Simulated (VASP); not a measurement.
Computed with PBEsol GGA, VASP's PBE PAW potentials (set 64) (plane waves; VASP).

The input files of a VASP run:

### INCAR
```
ALGO  =  Normal
EDIFF  =  1E-8
ENCUT  =  520
GGA  =  PS
IBRION  =  8
ISMEAR  =  0
LASPH  =  T
LCHARG  =  F
LEPSILON  =  T
LMAXMIX  =  4
LREAL  =  F
LWAVE  =  F
NELM  =  100
NSW  =  1
PREC  =  Accurate
SIGMA  =  0.01
SYSTEM  =  BaTiO3
```

### POSCAR
```
BaTiO3
1
    3.9837729849     0.0000000000     0.0000000000
    0.0000000000     3.9837729849     0.0000000000
    0.0000000000     0.0000000000     3.9837729849
Ba Ti O
1 1 3
Direct
  0.0000000000   0.0000000000   0.0000000000
  0.5000000000   0.5000000000   0.5000000000
  0.5000000000   0.0000000000   0.5000000000
  0.0000000000   0.5000000000   0.5000000000
  0.5000000000   0.5000000000   0.0000000000
```

File KPOINTS:
```
Automatic mesh
0
Gamma
7 7 7
0 0 0
```

POTCAR, in this order: Ba_sv Ti_sv O (PBE.64 set). Program: vasp_std.

The resulting files:

File OSZICAR:
```
...
RMM:   6    -0.201120833624E+00   -0.47275E-04   -0.43039E-05  4254   0.221E-02    0.428E-03
RMM:   7    -0.201141756096E+00   -0.20922E-04   -0.19098E-05  4129   0.126E-02    0.136E-03
RMM:   8    -0.201143411695E+00   -0.16556E-05   -0.51719E-06  4135   0.749E-03    0.974E-04
RMM:   9    -0.201145581926E+00   -0.21702E-05   -0.71787E-06  4348   0.475E-03    0.552E-04
RMM:  10    -0.201146409782E+00   -0.82786E-06   -0.32071E-06  4472   0.281E-03    0.439E-04
RMM:  11    -0.201148123940E+00   -0.17142E-05   -0.18414E-06  4035   0.202E-03    0.112E-04
RMM:  12    -0.201148707377E+00   -0.58344E-06    0.95649E-08  4271   0.136E-03    0.158E-04
RMM:  13    -0.201149668508E+00   -0.96113E-06   -0.12837E-06  4212   0.100E-03    0.442E-05
RMM:  14    -0.201149806528E+00   -0.13802E-06   -0.34610E-07  4465   0.710E-04    0.325E-05
RMM:  15    -0.201149892698E+00   -0.86169E-07   -0.66332E-07  4344   0.553E-04    0.244E-05
RMM:  16    -0.201150075021E+00   -0.18232E-06   -0.10628E-07  4180   0.438E-04    0.344E-06
RMM:  17    -0.201150073107E+00    0.19139E-08   -0.35940E-07  4578   0.360E-04    0.128E-05
RMM:  18    -0.201150091681E+00   -0.18574E-07   -0.74196E-08  4260   0.295E-04    0.178E-05
RMM:  19    -0.201150062583E+00    0.29098E-07   -0.28418E-07  3890   0.253E-04    0.293E-05
RMM:  20    -0.201150094461E+00   -0.31878E-07   -0.12817E-07  3840   0.223E-04    0.323E-05
RMM:  21    -0.201150094968E+00   -0.50704E-09   -0.23934E-07  3238   0.194E-04    0.367E-05
RMM:  22    -0.201150095470E+00   -0.50232E-09   -0.98354E-08  2903   0.174E-04    0.393E-05
 Linear response progress:
  Degree of freedom:   2/  4
       N       E                     dE             d eps       ncg     rms          rms(c)
RMM:   1    -0.801025676957E+00   -0.80103E+00    0.40530E+00  2075   0.976E+01
RMM:   2    -0.773060617294E+00    0.27965E-01   -0.16657E-01  3180   0.277E+00    0.260E-01
RMM:   3    -0.770489508491E+00    0.25711E-02   -0.32613E-02  3806   0.742E-01    0.125E-01
RMM:   4    -0.770405716580E+00    0.83792E-04   -0.12287E-02  4121   0.351E-01    0.311E-02
RMM:   5    -0.770995936949E+00   -0.59022E-03   -0.13450E-03  4336   0.129E-01    0.149E-02
RMM:   6    -0.771460318803E+00   -0.46438E-03   -0.18270E-04  4154   0.538E-02    0.561E-03
RMM:   7    -0.771635654026E+00   -0.17534E-03   -0.69000E-05  4248   0.296E-02    0.143E-03
RMM:   8    -0.771662119310E+00   -0.26465E-04   -0.41608E-05  4319   0.171E-02    0.698E-04
RMM:   9    -0.771668007761E+00   -0.58885E-05   -0.27479E-05  4454   0.108E-02    0.435E-04
RMM:  10    -0.771671047779E+00   -0.30400E-05   -0.20626E-05  4393   0.730E-03    0.177E-04
RMM:  11    -0.771670842717E+00    0.20506E-06   -0.17369E-05  4637   0.523E-03    0.104E-04
RMM:  12    -0.771670639615E+00    0.20310E-06   -0.16128E-05  4474   0.400E-03    0.767E-05
RMM:  13    -0.771671493517E+00   -0.85390E-06   -0.13902E-05  4380   0.322E-03    0.428E-05
RMM:  14    -0.771672144379E+00   -0.65086E-06   -0.13165E-05  4246   0.271E-03    0.211E-05
RMM:  15    -0.771671718930E+00    0.42545E-06   -0.12077E-05  4607   0.232E-03    0.376E-05
RMM:  16    -0.771671868442E+00   -0.14951E-06   -0.11320E-05  4160   0.204E-03    0.316E-05
RMM:  17    -0.771672057125E+00   -0.18868E-06   -0.10858E-05  4549   0.180E-03    0.627E-05
RMM:  18    -0.771672207296E+00   -0.15017E-06   -0.10202E-05  4093   0.163E-03    0.664E-05
RMM:  19    -0.771672144836E+00    0.62460E-07   -0.99126E-06  4196   0.148E-03    0.683E-05
RMM:  20    -0.771672169106E+00   -0.24270E-07   -0.94073E-06  4226   0.136E-03    0.720E-05
 Linear response progress:
  Degree of freedom:   3/  4
       N       E                     dE             d eps       ncg     rms          rms(c)
RMM:   1    -0.371871413352E+00   -0.37187E+00    0.21582E-01  6054   0.298E+00
RMM:   2    -0.364956092872E+00    0.69153E-02   -0.20724E-02  5637   0.537E-01    0.994E-02
RMM:   3    -0.366483614172E+00   -0.15275E-02   -0.34150E-03  5902   0.207E-01    0.513E-02
RMM:   4    -0.367932099565E+00   -0.14485E-02   -0.95458E-04  5709   0.131E-01    0.166E-02
RMM:   5    -0.368057754929E+00   -0.12566E-03   -0.32408E-04  6701   0.534E-02    0.551E-03
RMM:   6    -0.368074479506E+00   -0.16725E-04   -0.11329E-04  6931   0.274E-02    0.212E-03
RMM:   7    -0.368061902712E+00    0.12577E-04   -0.68388E-05  6778   0.169E-02    0.136E-03
RMM:   8    -0.368063593055E+00   -0.16903E-05    0.24496E-05  6746   0.107E-02    0.603E-04
RMM:   9    -0.368068412198E+00   -0.48191E-05   -0.23128E-05  7054   0.713E-03    0.330E-04
RMM:  10    -0.368069990535E+00   -0.15783E-05   -0.67875E-06  6966   0.499E-03    0.156E-04
RMM:  11    -0.368071902359E+00   -0.19118E-05   -0.57176E-06  7193   0.354E-03    0.101E-04
RMM:  12    -0.368073578681E+00   -0.16763E-05   -0.60524E-09  6670   0.267E-03    0.561E-05
RMM:  13    -0.368073184082E+00    0.39460E-06    0.10123E-07  6745   0.197E-03    0.780E-05
RMM:  14    -0.368073669850E+00   -0.48577E-06    0.47563E-06  6802   0.149E-03    0.566E-05
RMM:  15    -0.368074121292E+00   -0.45144E-06    0.18712E-06  6675   0.116E-03    0.234E-05
RMM:  16    -0.368073972371E+00    0.14892E-06    0.48779E-06  6483   0.927E-04    0.825E-05
RMM:  17    -0.368073787883E+00    0.18449E-06    0.16537E-06  6816   0.747E-04    0.128E-04
RMM:  18    -0.368074695978E+00   -0.90809E-06    0.36257E-06  6793   0.685E-04    0.235E-05
RMM:  19    -0.368074637614E+00    0.58364E-07    0.11252E-06  6881   0.513E-04    0.404E-05
RMM:  20    -0.368074726364E+00   -0.88750E-07    0.24783E-06  6655   0.431E-04    0.369E-05
RMM:  21    -0.368074744290E+00   -0.17926E-07    0.43591E-07  7105   0.371E-04    0.416E-05
RMM:  22    -0.368074748092E+00   -0.38023E-08    0.13850E-06  6161   0.326E-04    0.455E-05
RMM:  23    -0.368074805672E+00   -0.57580E-07    0.18390E-07  6242   0.298E-04    0.420E-05
 Linear response progress:
  Degree of freedom:   4/  4
       N       E                     dE             d eps       ncg     rms          rms(c)
RMM:   1    -0.378451463232E+00   -0.37845E+00    0.24059E-01  4001   0.340E+00
RMM:   2    -0.368888723373E+00    0.95627E-02   -0.22363E-02  3440   0.830E-01    0.162E-01
RMM:   3    -0.371285415792E+00   -0.23967E-02   -0.71627E-03  3566   0.345E-01    0.895E-02
RMM:   4    -0.373207132514E+00   -0.19217E-02   -0.25457E-03  3691   0.221E-01    0.303E-02
RMM:   5    -0.373545577731E+00   -0.33845E-03   -0.45968E-04  4282   0.856E-02    0.859E-03
RMM:   6    -0.373560178986E+00   -0.14601E-04   -0.11315E-04  4348   0.366E-02    0.540E-03
RMM:   7    -0.373548022481E+00    0.12157E-04   -0.25764E-05  4145   0.178E-02    0.188E-03
RMM:   8    -0.373529443411E+00    0.18579E-04   -0.12454E-05  4077   0.953E-03    0.435E-04
RMM:   9    -0.373531098133E+00   -0.16547E-05   -0.13972E-05  4483   0.472E-03    0.443E-04
RMM:  10    -0.373531150986E+00   -0.52853E-07   -0.76645E-06  4175   0.255E-03    0.140E-04
RMM:  11    -0.373530027851E+00    0.11231E-05   -0.74368E-06  4433   0.137E-03    0.607E-05
RMM:  12    -0.373529746684E+00    0.28117E-06   -0.37014E-06  4477   0.730E-04    0.587E-05
RMM:  13    -0.373529723024E+00    0.23661E-07   -0.25140E-06  4452   0.421E-04    0.288E-05
RMM:  14    -0.373529630124E+00    0.92899E-07   -0.12160E-06  4476   0.242E-04    0.150E-05
RMM:  15    -0.373529672099E+00   -0.41975E-07   -0.80993E-07  4448   0.143E-04    0.468E-06
RMM:  16    -0.373529651549E+00    0.20551E-07   -0.41800E-07  4624   0.842E-05    0.791E-06
RMM:  17    -0.373529653511E+00   -0.19620E-08   -0.25158E-07  4115   0.561E-05    0.209E-06
RMM:  18    -0.373529666117E+00   -0.12607E-07   -0.17874E-07  4401   0.352E-05    0.271E-06
RMM:  19    -0.373529662673E+00    0.34444E-08   -0.10429E-07  4077   0.238E-05    0.764E-07
RMM:  20    -0.373529662082E+00    0.59060E-09   -0.45660E-08  3755   0.174E-05    0.168E-06
 Linear response finished
```

OUTCAR:
```
------------------------ aborting loop because EDIFF is reached ----------------------------------------

 HEAD OF MICROSCOPIC STATIC DIELECTRIC TENSOR (INDEPENDENT PARTICLE, excluding Hartree and local field effects)
 ------------------------------------------------------
           7.007008     0.000000     0.000000
           0.000000     7.007008     0.000000
          -0.000000    -0.000000     7.007008
 ------------------------------------------------------

 MACROSCOPIC STATIC DIELECTRIC TENSOR (including local field effects in DFT)
 ------------------------------------------------------
           6.817965    -0.000000    -0.000000
          -0.000000     6.817965    -0.000000
           0.000000     0.000000     6.817965
 ------------------------------------------------------

 PIEZOELECTRIC TENSOR (including local field effects)  for field in x, y, z        (e  Angst)
          XX          YY          ZZ          XY          YZ          ZX
  --------------------------------------------------------------------------------
  x     0.00000     0.00000     0.00000     0.00000     0.00000     0.00000
  y     0.00000     0.00000     0.00000     0.00000     0.00000     0.00000
  z     0.00000     0.00000     0.00000     0.00000     0.00000     0.00000

 PIEZOELECTRIC TENSOR (including local field effects)  for field in x, y, z        (C/m^2)
          XX          YY          ZZ          XY          YZ          ZX
  --------------------------------------------------------------------------------
  x     0.00000     0.00000     0.00000     0.00000     0.00000     0.00000
  y     0.00000     0.00000     0.00000     0.00000     0.00000     0.00000
  z     0.00000     0.00000     0.00000     0.00000     0.00000     0.00000

 BORN EFFECTIVE CHARGES (including local field effects) (in |e|, cummulative output)
 ---------------------------------------------------------------------------------
 ion    1
    1     2.75159     0.00000     0.00000
    2     0.00000     2.75159    -0.00000
    3    -0.00000    -0.00000     2.75159
 ion    2
    1     7.42337    -0.00000    -0.00000
    2     0.00000     7.42337     0.00000
    3     0.00000     0.00000     7.42337
 ion    3
    1    -2.15026     0.00000     0.00000
    2     0.00000    -5.87444    -0.00000
    3     0.00000     0.00000    -2.15026
 ion    4
    1    -5.87444    -0.00000     0.00000
    2     0.00000    -2.15026     0.00000
    3     0.00000    -0.00000    -2.15026
 ion    5
    1    -2.15026     0.00000     0.00000
    2     0.00000    -2.15026    -0.00000
    3    -0.00000    -0.00000    -5.87444

   1 f  =   13.923008 THz    87.480838 2PiTHz  464.421551 cm-1    57.580908 meV
             X         Y         Z           dx          dy          dz
      0.000000  0.000000  0.000000    -0.000000   -0.000000    0.009442
      1.991886  1.991886  1.991886     0.000000    0.000000   -0.179109
      1.991886  0.000000  1.991886    -0.000000    0.000000    0.490643
      0.000000  1.991886  1.991886     0.000000   -0.000000    0.490643
      1.991886  1.991886  0.000000    -0.000000   -0.000000   -0.697403

   2 f  =   13.923008 THz    87.480838 2PiTHz  464.421551 cm-1    57.580908 meV
             X         Y         Z           dx          dy          dz
      0.000000  0.000000  0.000000     0.009371   -0.001162   -0.000000
      1.991886  1.991886  1.991886    -0.177748    0.022040   -0.000000
      1.991886  0.000000  1.991886     0.486914    0.085817   -0.000000
      0.000000  1.991886  1.991886    -0.692102   -0.060375    0.000000
      1.991886  1.991886  0.000000     0.486914   -0.060375    0.000000

   3 f  =   13.923008 THz    87.480838 2PiTHz  464.421551 cm-1    57.580908 meV
             X         Y         Z           dx          dy          dz
      0.000000  0.000000  0.000000    -0.001162   -0.009371   -0.000000
      1.991886  1.991886  1.991886     0.022040    0.177748    0.000000
      1.991886  0.000000  1.991886    -0.060375    0.692102   -0.000000
      0.000000  1.991886  1.991886     0.085817   -0.486914   -0.000000
      1.991886  1.991886  0.000000    -0.060375   -0.486914    0.000000

   4 f  =    8.613558 THz    54.120581 2PiTHz  287.317366 cm-1    35.622797 meV
             X         Y         Z           dx          dy          dz
      0.000000  0.000000  0.000000    -0.000000   -0.000000    0.000000
      1.991886  1.991886  1.991886     0.000000   -0.000000   -0.000000
      1.991886  0.000000  1.991886    -0.238956    0.000000    0.018406
      0.000000  1.991886  1.991886     0.000000   -0.665253   -0.018406
      1.991886  1.991886  0.000000     0.238956    0.665253   -0.000000

   5 f  =    8.613558 THz    54.120581 2PiTHz  287.317366 cm-1    35.622797 meV
             X         Y         Z           dx          dy          dz
      0.000000  0.000000  0.000000     0.000000   -0.000000   -0.000000
      1.991886  1.991886  1.991886     0.000000    0.000000   -0.000000
      1.991886  0.000000  1.991886    -0.264366    0.000000   -0.651299
      0.000000  1.991886  1.991886     0.000000    0.076939    0.651299
      1.991886  1.991886  0.000000     0.264366   -0.076939   -0.000000

   6 f  =    8.613558 THz    54.120581 2PiTHz  287.317366 cm-1    35.622797 meV
             X         Y         Z           dx          dy          dz
      0.000000  0.000000  0.000000     0.000000   -0.000000   -0.000000
      1.991886  1.991886  1.991886    -0.000000   -0.000000    0.000000
      1.991886  0.000000  1.991886     0.610746    0.000000   -0.274719
      0.000000  1.991886  1.991886     0.000000   -0.226978    0.274719
      1.991886  1.991886  0.000000    -0.610746    0.226978    0.000000

   7 f  =    5.343953 THz    33.577050 2PiTHz  178.255101 cm-1    22.100806 meV
             X         Y         Z           dx          dy          dz
      0.000000  0.000000  0.000000     0.374785    0.519002    0.045169
      1.991886  1.991886  1.991886    -0.320531   -0.443872   -0.038630
      1.991886  0.000000  1.991886    -0.184583   -0.238635   -0.022246
      0.000000  1.991886  1.991886    -0.172324   -0.255610   -0.022246
      1.991886  1.991886  0.000000    -0.184583   -0.255610   -0.020769

   8 f  =    5.343953 THz    33.577050 2PiTHz  178.255101 cm-1    22.100806 meV
...
```
(Selected blocks of OUTCAR.)

The dielectric response may not be converged in the k-mesh; for small gaps it tends to come out too large.

The compound is BaTiO3 in the cubic perovskite structure, the ideal cubic form; the compound distorts at low or room temperature. It was relaxed first.
